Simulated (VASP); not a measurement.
Calculation: PBE GGA, VASP's PBE PAW potentials (set 64) (plane waves; VASP 6.6.1).

Input for VASP

File KPOINTS:
```
Regular mesh
0
G
  1 1 1
0 0 0
```

**INCAR**
```
# general
SYSTEM   =  MgSe
PREC     =  Accurate
ENCUT    =  300   # plane-wave cut-off (eV)
LREAL    =  .FALSE.   # projection in real space or not
LASPH    =  .TRUE.   # aspherical one-centre terms

# electronic loop
EDIFF    =  1E-6   # SCF stop (eV)
NELM     =  100
ALGO     =  Normal
LMAXMIX  =  4

# smearing
ISMEAR   =  0   # Gaussian
SIGMA    =  0.01   # width (eV)

# functional
GGA      =  PE   # PBE

# ions
ISIF     =  2   # forces and stress, cell fixed

# output
LWAVE    =  .FALSE.
LCHARG   =  .FALSE.
```

### POSCAR
```
MgSe
1.0
  0.0000000000   2.7025610000   2.7025610000
  2.7025610000   0.0000000000   2.7025610000
  2.7025610000   2.7025610000   0.0000000000
Mg Se
1 1
Direct
  0.0000000000   0.0000000000   0.0000000000
  0.5000000000   0.5000000000   0.5000000000
```

POTCAR, in this order: Mg Se (PBE.64 set). Program: vasp_std.

The run wrote:

OSZICAR:
```
       N       E                     dE             d eps       ncg     rms          rms(c)
DAV:   1     0.292087575006E+02    0.29209E+02   -0.32841E+03    16   0.500E+02
DAV:   2     0.384125899319E+01   -0.25367E+02   -0.25367E+02    24   0.820E+01
DAV:   3     0.307590659113E+01   -0.76535E+00   -0.76535E+00    16   0.184E+01
DAV:   4     0.307327392145E+01   -0.26327E-02   -0.26327E-02    24   0.113E+00
DAV:   5     0.307327344381E+01   -0.47764E-06   -0.47764E-06    16   0.207E-02    0.641E+00
DAV:   6     0.478992211076E+01    0.17166E+01   -0.34860E+00    16   0.958E+00    0.436E+00
DAV:   7     0.489746868235E+01    0.10755E+00   -0.18806E+00    16   0.723E+00    0.303E+00
DAV:   8     0.482636447650E+01   -0.71104E-01   -0.93481E-02    16   0.258E+00    0.473E-01
DAV:   9     0.482691829596E+01    0.55382E-03   -0.14362E-02    16   0.757E-01    0.143E-01
DAV:  10     0.482691611087E+01   -0.21851E-05   -0.48031E-04    16   0.159E-01    0.875E-02
DAV:  11     0.482683710591E+01   -0.79005E-04   -0.86678E-05    16   0.809E-02    0.354E-02
DAV:  12     0.482683705383E+01   -0.52084E-07   -0.49347E-06    16   0.136E-02
   1 F= 0.48268371E+01 E0= 0.48268371E+01  d E =-.109017E-23
```

**OUTCAR**
```
------------------------ aborting loop because EDIFF is reached ----------------------------------------
  FORCE on cell =-STRESS in cart. coord.  units (eV):
  Direction    XX          YY          ZZ          XY          YZ          ZX
  --------------------------------------------------------------------------------------
  Total       13.8303249     13.8303249     13.8303249     -0.0000000     -0.0000000      0.0000000
  in kB      561.2889007    561.2889007    561.2889007     -0.0000000     -0.0000000      0.0000000
  external PRESSURE =     561.2889007 kB  Pullay stress =       0.0000000 kB
  volume of cell :       39.48
      direct lattice vectors                 reciprocal lattice vectors
     0.000000000  2.702561000  2.702561000    -0.185009700  0.185009700  0.185009700
     2.702561000  0.000000000  2.702561000     0.185009700 -0.185009700  0.185009700
     2.702561000  2.702561000  0.000000000     0.185009700  0.185009700 -0.185009700
 POSITION                                       TOTAL-FORCE (eV/Angst)
 -----------------------------------------------------------------------------------
      0.00000      0.00000      0.00000        -0.000000     -0.000000      0.000000
      2.70256      2.70256      2.70256         0.000000      0.000000     -0.000000
 -----------------------------------------------------------------------------------
    total drift:                               -0.000000     -0.000000      0.000000
  FREE ENERGIE OF THE ION-ELECTRON SYSTEM (eV)
  ---------------------------------------------------
  free  energy   TOTEN  =         4.8268370538 eV

  energy  without entropy=        4.8268370538  energy(sigma->0) =        4.82683705
```
(Selected blocks of OUTCAR.)

**OUTCAR**
```
 val. band max:        4.8140144341   @ k =   0.0000   0.0000   0.0000

 cond. band min:       7.3587884955   @ k =   0.0000   0.0000   0.0000


 Fermi energy:         4.8854959842

 k-point     1 :       0.0000    0.0000    0.0000
  band No.  band energies     occupation
      1      -8.1254      2.00000
      2       4.8140      2.00000
      3       4.8140      2.00000
      4       4.8140      2.00000
      5       7.3588      0.00000
      6      11.6305      0.00000
      7      11.6305      0.00000
      8      11.6305      0.00000
```

The structure comes from a computed database's MgSe entry; how it stands against other phases isn't given here. The cell was not relaxed at this level. The k-mesh is coarse (spacing up to 2.01 per Å, 2π included), so the numbers may not be converged in it. The run is one of a series of settings (KPOINTS 1×1×1 Γ-centred mesh against the base run), some of them coarse on purpose.
